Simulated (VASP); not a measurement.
Level of theory: r2SCAN meta-GGA, VASP's PBE PAW potentials (set 64) (plane waves; VASP).

Gaps are without spin-orbit coupling.

The volume per atom is 13.52 Å^3/atom and the band gap (over mesh and band path) comes out as 7.97 eV. The smallest direct gap (over mesh and band path) comes out as 8.23 eV.

**Question.** Which relaxed crystal gives these values?
(A) CaF2, Fm-3m (225)
(B) GeSe, Pnma (62)
(C) RbCl, Fm-3m (225)
(D) CsI, Pm-3m (221)

**Answer.** A, CaF2, Fm-3m (225)
